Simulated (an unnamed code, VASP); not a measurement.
# Y2InPb2N (Y/InN/Pb) in two plane-wave programs

Aim: how closely do two programs agree when they are given the same cell, functional and k mesh? The structure shown is the end of the VASP relaxation below.

Method: plane waves, with VASP 6.6.1 beside it; single point at PBE, in the unnamed code.

### 1. Starting point

The cell holds 12 atoms: 4 Y, 2 N, 2 In and 4 Pb. Its edges and angles: a = 3.660 Å, b = 3.660 Å, c = 41.281 Å, α = 90.0°, β = 90.0°, γ = 120.0°. It derives from  (Y/InN/Pb). Vacuum lies along c.

Structure file:

```cif
data_structure
_symmetry_space_group_name_H-M 'P 1'
_symmetry_Int_Tables_number 1
_cell_length_a 3.6600
_cell_length_b 3.6600
_cell_length_c 41.2806
_cell_angle_alpha 90.000
_cell_angle_beta 90.000
_cell_angle_gamma 120.000
_cell_volume 478.89
loop_
_atom_site_label
_atom_site_type_symbol
_atom_site_fract_x
_atom_site_fract_y
_atom_site_fract_z
_atom_site_occupancy
Y1 Y 0.00000 0.00000 0.19713 1
Y2 Y 0.33333 0.66667 0.26386 1
Y3 Y 0.00000 0.00000 0.33229 1
Y4 Y 0.33333 0.66667 0.40217 1
N5 N 0.33333 0.66667 0.45443 1
N6 N 0.66667 0.33333 0.52531 1
In7 In 0.66667 0.33333 0.47224 1
In8 In 0.33333 0.66667 0.54374 1
Pb9 Pb 0.66667 0.33333 0.60819 1
Pb10 Pb 0.00000 0.00000 0.67534 1
Pb11 Pb 0.33333 0.66667 0.74404 1
Pb12 Pb 0.66667 0.33333 0.80887 1
```

### 2. VASP: relaxation, PBE

This run makes the geometry at which the two programs are then compared.

Lines of VASP's logs that name or quote its potential files are left out.

File INCAR:

```
SYSTEM = Y2InPb2N
PREC = Normal
ENCUT = 400
EDIFF = 1E-05
NELM = 120
ISMEAR = -1
SIGMA = 0.1
LREAL = .FALSE.
ALGO = Fast
GGA = PE
LORBIT = 11
LWAVE = .FALSE.
LCHARG = .FALSE.
KPAR = 4
IBRION = 2
NSW = 60
ISIF = 2
EDIFFG = -0.03
POTIM = 0.4
IDIPOL = 3
LDIPOL = .TRUE.
DIPOL = 0.5 0.5 0.502
```

File POSCAR:

```
Y2InPb2N
1.0
    3.6600000000      0.0000000000      0.0000000000
   -1.8300000000      3.1696529779      0.0000000000
    0.0000000000      0.0000000000     41.2806231409
Y N In Pb
4 2 2 4
Direct
    0.0000000000      0.0000000000      0.1937955242
    0.3333333300      0.6666666700      0.2624718131
    0.0000000000      0.0000000000      0.3311481019
    0.3333333300      0.6666666700      0.3998243908
    0.3333333300      0.6666666700      0.4642614026
    0.6666666700      0.3333333300      0.5332941562
    0.6666666700      0.3333333300      0.4812434600
    0.3333333300      0.6666666700      0.5502762135
    0.6666666700      0.3333333300      0.5994446673
    0.0000000000      0.0000000000      0.6683646035
    0.3333333300      0.6666666700      0.7372845397
    0.6666666700      0.3333333300      0.8062044758
```

File KPOINTS:

```
Automatic mesh
0
Gamma
8 8 1
0 0 0
```

PAW data sets: Y_sv, N, In and Pb (PBE family, release 64).

On the command line:

```
$ mpirun -np 4 vasp_std
```

Numbers of over 12 decimals in the logs are rounded to 6 here.

What it wrote:

```text
[banner, memory and clock lines left out]
running    4 mpi-ranks, on    1 nodes
 distrk:  each k-point on    1 cores,    4 groups
 distr:  one band on    1 cores,    1 groups

 POSCAR found type information on POSCAR Y N InPb
 POSCAR found :  4 types and      12 ions
 LDA part: xc-table for (Slater+PW92), standard interpolation
 POSCAR, INCAR and KPOINTS ok, starting setup
 FFT: planning ... GRIDC
 FFT: planning ... GRID_SOFT
 FFT: planning ... GRID
 WAVECAR not read
 entering main loop
       N       E                     dE             d eps       ncg     rms          rms(c)
DAV:   1     0.428477431527E+03    0.42848E+03   -0.29066E+04  1108   0.116E+03
DAV:   2     0.628117385330E+01   -0.42220E+03   -0.41207E+03  1075   0.286E+02
DAV:   3    -0.607207499162E+02   -0.67002E+02   -0.65816E+02  1416   0.775E+01
DAV:   4    -0.674456367520E+02   -0.67249E+01   -0.66518E+01  1512   0.241E+01
DAV:   5    -0.678321771219E+02   -0.38654E+00   -0.38478E+00  1400   0.513E+00    0.552E+01
RMM:   6    -0.107763405842E+03   -0.39931E+02   -0.10592E+02  1259   0.273E+01    0.270E+01
RMM:   7    -0.361442218249E+03   -0.25368E+03   -0.10672E+02  1397   0.374E+01    0.696E+01
RMM:   8    -0.183333133428E+03    0.17811E+03   -0.46705E+01  1323   0.163E+01    0.650E+01
RMM:   9    -0.189360634241E+03   -0.60275E+01   -0.25316E+01  1402   0.118E+01    0.618E+01
RMM:  10    -0.362940575512E+03   -0.17358E+03   -0.24622E+02  1520   0.478E+01    0.410E+01
[... 100 further cycles ...]
RMM: 111    -0.673268134411E+02   -0.51127E+01   -0.39282E-01  1675   0.962E-01    0.285E+01
RMM: 112    -0.602001092911E+02    0.71267E+01   -0.85528E-01  1706   0.118E+00    0.107E+01
RMM: 113    -0.603844869316E+02   -0.18438E+00   -0.37035E-01  1668   0.758E-01    0.949E+00
RMM: 114    -0.604123771004E+02   -0.27890E-01   -0.15869E-01  1650   0.543E-01    0.987E+00
RMM: 115    -0.604597308629E+02   -0.47354E-01   -0.70712E-02  1509   0.297E-01    0.947E+00
RMM: 116    -0.606633407264E+02   -0.20361E+00   -0.20697E-01  1675   0.762E-01    0.137E+01
RMM: 117    -0.611741729277E+02   -0.51083E+00   -0.42152E-01  1582   0.586E-01    0.110E+01
RMM: 118    -0.611981869866E+02   -0.24014E-01   -0.89582E-02  1425   0.285E-01    0.111E+01
RMM: 119    -0.608210742793E+02    0.37711E+00   -0.49912E-02  1646   0.426E-01    0.925E+00
RMM: 120    -0.608855792957E+02   -0.64505E-01   -0.18300E-01  1693   0.635E-01
|                                                                             |
|           W    W    AA    RRRRR   N    N  II  N    N   GGGG   !!!           |
|           W    W   A  A   R    R  NN   N  II  NN   N  G    G  !!!           |
|           W    W  A    A  R    R  N N  N  II  N N  N  G       !!!           |
|           W WW W  AAAAAA  RRRRR   N  N N  II  N  N N  G  GGG   !            |
|           WW  WW  A    A  R   R   N   NN  II  N   NN  G    G                |
|           W    W  A    A  R    R  N    N  II  N    N   GGGG   !!!           |
|                                                                             |
|     The electronic self-consistency was not achieved in the given           |
|     number of steps (NELM). The forces and other quantities evaluated       |
|     might not be reliable so examine the results carefully. If you find     |
|     spurious results, we suggest increasing NELM, if you were close to      |
|     convergence or switching to a different ALGO or adjusting the           |
|     density mixing parameters otherwise.                                    |
|                                                                             |

   1 F= -.60885579E+02 E0= -.60710837E+02  d E =-.608856E+02
[...]
2 F= -.59902663E+02 E0= -.59723416E+02  d E =0.982916E+00
[...]
3 F= -.60081957E+02 E0= -.59900317E+02  d E =0.803623E+00
 curvature:  -0.89 expect dE=-0.260E+00 dE for cont linesearch -0.233E-01
 ZBRENT: increasing intervall
 opt :   3.3246  next Energy=   -60.008424 (dE= 0.877E+00)
 bond charge predicted
       N       E                     dE             d eps       ncg     rms          rms(c)
DAV:   1    -0.596600472256E+02    0.42190E+00   -0.10378E+02   900   0.449E+01    0.748E+00
RMM:   2    -0.628670692257E+02   -0.32070E+01   -0.47647E+00  1091   0.768E+00    0.183E+01
RMM:   3    -0.744994950061E+02   -0.11632E+02   -0.31587E+00  1244   0.392E+00    0.361E+01
RMM:   4    -0.606758793983E+02    0.13824E+02   -0.14161E+00  1178   0.227E+00    0.944E+00
RMM:   5    -0.620707802466E+02   -0.13949E+01   -0.10224E+00  1191   0.190E+00    0.165E+01
RMM:   6    -0.640527251398E+02   -0.19819E+01   -0.47740E-01  1256   0.158E+00    0.205E+01
RMM:   7    -0.624902791047E+02    0.15624E+01   -0.29962E-01  1273   0.936E-01    0.162E+01
RMM:   8    -0.691885521269E+02   -0.66983E+01   -0.31048E-01  1281   0.794E-01    0.281E+01
RMM:   9    -0.617957584801E+02    0.73928E+01   -0.29802E-01  1326   0.845E-01    0.145E+01
RMM:  10    -0.616040234248E+02    0.19174E+00   -0.48901E-02  1364   0.375E-01    0.132E+01
RMM:  11    -0.601417423595E+02    0.14623E+01   -0.21702E-01  1283   0.621E-01    0.454E+00
RMM:  12    -0.601347800289E+02    0.69623E-02   -0.45276E-02  1333   0.334E-01    0.410E+00
RMM:  13    -0.600773292517E+02    0.57451E-01   -0.41627E-02  1331   0.225E-01    0.303E+00
RMM:  14    -0.600687855496E+02    0.85437E-02   -0.31788E-02  1382   0.194E-01    0.270E+00
[...]
RMM:  25    -0.600428875286E+02    0.87147E-03   -0.88353E-04  1202   0.520E-02    0.297E-01
RMM:  26    -0.600428672777E+02    0.20251E-04   -0.55198E-04   975   0.320E-02    0.256E-01
RMM:  27    -0.600428708156E+02   -0.35379E-05   -0.30094E-04   794   0.201E-02    0.231E-01
RMM:  28    -0.600428776274E+02   -0.68118E-05   -0.18362E-04   694   0.135E-02    0.220E-01
RMM:  29    -0.600428145514E+02    0.63076E-04   -0.22105E-04   857   0.212E-02    0.133E-01
RMM:  30    -0.600427736642E+02    0.40887E-04   -0.20821E-04   885   0.207E-02    0.142E-01
RMM:  31    -0.600427092131E+02    0.64451E-04   -0.21268E-04   823   0.194E-02    0.100E-01
RMM:  32    -0.600426907531E+02    0.18460E-04   -0.10926E-04   721   0.122E-02    0.852E-02
WARNING in EDDRMM: call to ZHEGV failed, returncode =   6  3     38
RMM:  33    -0.600426630333E+02    0.27720E-04   -0.95964E-05   768   0.144E-02    0.341E-02
RMM:  34    -0.600426632729E+02   -0.23961E-06   -0.60889E-05   668   0.109E-02
   4 F= -.60042663E+02 E0= -.59854306E+02  d E =0.842916E+00
 curvature:   2.80 expect dE= 0.726E+00 dE for cont linesearch  0.138E+00
 ZBRENT: bracketing found
 ZBRENT: interpolating
 opt :   2.4290  next Energy=   -60.127947 (dE= 0.758E+00)
 bond charge predicted
       N       E                     dE             d eps       ncg     rms          rms(c)
DAV:   1    -0.600131019676E+02    0.29561E-01   -0.35205E+01   900   0.260E+01    0.465E+00
RMM:   2    -0.605682074994E+02   -0.55511E+00   -0.12257E+00  1103   0.439E+00    0.824E+00
RMM:   3    -0.657523220645E+02   -0.51841E+01   -0.22809E+00  1205   0.227E+00    0.190E+01
[... the rest is left out ...]
```

Hardware: 4 MPI ranks of Intel Xeon 6975P-C (Granite Rapids), shared host.

From OUTCAR (step 2):

```text
ion  position               nearest neighbor table
   1  0.000  0.000  0.194-   2 3.54   2 3.54   2 3.54
   2  0.333  0.667  0.262-   3 3.54   1 3.54   3 3.54   3 3.54   1 3.54   1 3.54
   3  0.000  0.000  0.331-   2 3.54   4 3.54   2 3.54   2 3.54   4 3.54   4 3.54
   4  0.333  0.667  0.400-   5 2.66   3 3.54   3 3.54   3 3.54   7 3.97   7 3.97   7 3.97
   5  0.333  0.667  0.464-   7 2.23   7 2.23   7 2.23   4 2.66
   6  0.667  0.333  0.533-   7 2.15   8 2.23   8 2.23   8 2.23   9 2.73
   7  0.667  0.333  0.481-   6 2.15   5 2.23   5 2.23   5 2.23   8 3.55   8 3.55   8 3.55   4 3.97
                             4 3.97   4 3.97
   8  0.333  0.667  0.550-   6 2.23   6 2.23   6 2.23   9 2.93   9 2.93   9 2.93   7 3.55   7 3.55
                             7 3.55
   9  0.667  0.333  0.599-   6 2.73   8 2.93   8 2.93   8 2.93  10 3.54  10 3.54  10 3.54
  10  0.000  0.000  0.668-  11 3.54   9 3.54  11 3.54   9 3.54  11 3.54   9 3.54
  11  0.333  0.667  0.737-  12 3.54  12 3.54  10 3.54  10 3.54  10 3.54  12 3.54
  12  0.667  0.333  0.806-  11 3.54  11 3.54  11 3.54

  LATTYP: Found a hexagonal cell.
 ALAT       =     3.6600000000
 C/A-ratio  =    11.2788587817

 Subroutine GETGRP returns: Found  6 space group operations
 (whereof  6 operations were pure point group operations)

The static configuration has the point symmetry C_3v.

 Found     10 irreducible k-points:

   k-points           NKPTS =     10   k-points in BZ     NKDIM =     10   number of bands    NBANDS=     45

   dimension x,y,z NGX =    18 NGY =   18 NGZ =  210
   dimension x,y,z NGXF=    36 NGYF=   36 NGZF=  420

   ENCUT  =  400.0 eV  29.40 Ry    5.42 a.u.   5.97  5.97 67.32*2*pi/ulx,y,z

   NELECT =      76.0000    total number of electrons

 k-points in reciprocal lattice and weights: Automatic mesh
   0.00000000  0.00000000  0.00000000       0.016
   0.12500000  0.00000000  0.00000000       0.094
   0.25000000  0.00000000  0.00000000       0.094
   0.37500000  0.00000000  0.00000000       0.094
   0.50000000  0.00000000  0.00000000       0.047
   0.12500000  0.12500000  0.00000000       0.094
   0.25000000  0.12500000  0.00000000       0.188
   0.37500000  0.12500000  0.00000000       0.188
   0.25000000  0.25000000  0.00000000       0.094
   0.37500000  0.25000000  0.00000000       0.094

 dipolmoment           0.000000      0.000000      0.020284 electrons x Angstroem

 average (electrostatic) potential at core
       1 -39.5219       2 -38.9186       3 -39.1369       4 -38.8871       5 -67.0256
       6 -67.0450       7 -40.9942       8 -40.9514       9 -46.1042      10 -46.1199
      11 -46.0294      12 -46.0938

 E-fermi :   1.6934

 k-point     1 :       0.0000    0.0000    0.0000
  band No.  band energies     occupation
    ...
     31      -0.4112      2.00000
     32       0.0530      2.00000
     33       0.0536      2.00000
     34       0.4218      1.99999
     35       1.4100      1.88896
     36       1.8457      0.35817
     37       1.9743      0.11369
     38       2.6858      0.00010
     39       3.1866      0.00000
     40       3.2139      0.00000
    ...

 k-point     2 :       0.1250    0.0000    0.0000
  band No.  band energies     occupation
    ...
     30      -0.6598      2.00000
     31      -0.3175      2.00000
     32      -0.0847      2.00000
     33      -0.0310      2.00000
     34       0.5791      1.99997
     35       1.8704      0.29102
     36       1.8911      0.24332
     37       2.1921      0.01356
     38       2.4322      0.00124
     39       2.8229      0.00002
    ...

 k-point     3 :       0.2500    0.0000    0.0000
  band No.  band energies     occupation
    ...
     33       0.5560      1.99998
     34       0.6877      1.99991
     35       1.0714      1.99603
     36       1.6550      1.18993
     37       1.7646      0.65836
     38       1.8335      0.39522
     39       2.1033      0.03264
     40       2.2066      0.01174
     41       2.3956      0.00178
     42       2.5746      0.00030
    ...

  Total       -2.8982198     -2.8982198     -0.0180580      0.0000000      0.0000000      0.0000000
  in kB       -9.6962288     -9.6962288     -0.0604146      0.0000000      0.0000000      0.0000000
  external PRESSURE =      -6.4842907 kB  Pullay stress =       0.0000000 kB

  energy-cutoff  :      400.00
  volume of cell :      478.89
      direct lattice vectors                 reciprocal lattice vectors
     3.660000000  0.000000000  0.000000000     0.273224044  0.157745975  0.000000000
    -1.830000000  3.169652978  0.000000000     0.000000000  0.315491950  0.000000000
     0.000000000  0.000000000 41.280623141     0.000000000  0.000000000  0.024224441

 POSITION                                       TOTAL-FORCE (eV/Angst)
 -----------------------------------------------------------------------------------
      0.00000      0.00000      8.13781         0.000000     -0.000000     -0.025401
     -0.00000      2.11310     10.89247         0.000000     -0.000000     -0.012044
      0.00000      0.00000     13.71723         0.000000     -0.000000     -0.008396
     -0.00000      2.11310     16.60164        -0.000000     -0.000000      0.012318
     -0.00000      2.11310     18.75925        -0.000000      0.000000      0.012483
      1.83000      1.05655     21.68508         0.000000     -0.000000     -0.014198
      1.83000      1.05655     19.49433        -0.000000     -0.000000     -0.028791
     -0.00000      2.11310     22.44586         0.000000     -0.000000      0.011453
      1.83000      1.05655     25.10635        -0.000000      0.000000      0.014033
      0.00000      0.00000     27.87862         0.000000     -0.000000      0.020615
     -0.00000      2.11310     30.71451         0.000000     -0.000000     -0.003917
      1.83000      1.05655     33.39050         0.000000     -0.000000      0.021845
 -----------------------------------------------------------------------------------
    total drift:                                0.000045      0.000026      0.007675

  FREE ENERGIE OF THE ION-ELECTRON SYSTEM (eV)
  ---------------------------------------------------
  free  energy   TOTEN  =       -60.7932927296 eV

  energy  without entropy=      -60.4383564969  energy(sigma->0) =      -60.61582461

 reached required accuracy - stopping structural energy minimisation

 vacuum level on the upper side and lower side of the slab         5.150         4.828

 total charge
# of ion       s       p       d       f       tot
--------------------------------------------------
    1        2.293   6.139   0.903   0.005   9.340
    2        2.277   6.242   0.925   0.007   9.452
    3        2.283   6.217   0.912   0.006   9.418
    4        2.272   6.296   1.048   0.044   9.661
    5        1.282   2.320   0.000   0.000   3.602
    6        1.285   2.268   0.000   0.000   3.553
    7        1.103   1.410   0.375   0.000   2.888
    8        1.145   1.244   0.280   0.000   2.670
    9        1.736   1.286   0.066   0.000   3.087
   10        1.740   1.264   0.060   0.000   3.064
   11        1.736   1.300   0.063   0.000   3.098
   12        1.729   1.233   0.047   0.000   3.009
--------------------------------------------------
tot         20.881  37.218   4.679   0.063  62.841

[... 3 further parts left out ...]
```

CONTCAR:

```
Y2InPb2N
   1.00000000000000
     3.6600000000000001    0.0000000000000000    0.0000000000000000
    -1.8300000000000001    3.1696529778999998    0.0000000000000000
     0.0000000000000000    0.0000000000000000   41.2806231408999977
  Y               N               In              Pb
     4     2     2     4
Direct
     0.0000000000000000    0.0000000000000000    0.1971339695157845
     0.3333333300000021    0.6666666699999979    0.2638640129967394
     0.0000000000000000    0.0000000000000000    0.3322921842199073
     0.3333333300000021    0.6666666699999979    0.4021653644238979
     0.3333333300000021    0.6666666699999979    0.4544323730643804
     0.6666666699999979    0.3333333300000021    0.5253088112471890
     0.6666666699999979    0.3333333300000021    0.4722391881698723
     0.3333333300000021    0.6666666699999979    0.5437383588851641
     0.6666666699999979    0.3333333300000021    0.6081872402329064
     0.0000000000000000    0.0000000000000000    0.6753439417328000
     0.3333333300000021    0.6666666699999979    0.7440417544664684
     0.6666666699999979    0.3333333300000021    0.8088661496448895
```

The data sets In and Pb keep the semicore shell frozen, which is cheaper and a little less accurate. The run keeps the 6 symmetry operations of its start, so it cannot find a distortion of lower symmetry.

(Continued in part 2 of 2.)

[Lines on the potential files, build, host, timing and source positions are cut from VASP's logs without a mark.]

[Logs are printed without paths, hosts, clocks, repeated set-up lines and the standing remarks that a program may print on its own settings, such as how far it seeks lower states.]

[Hosts, paths, dates, database ids (printed as entryN), source tags and the programs' standing remarks are cut or masked in the printed files.]
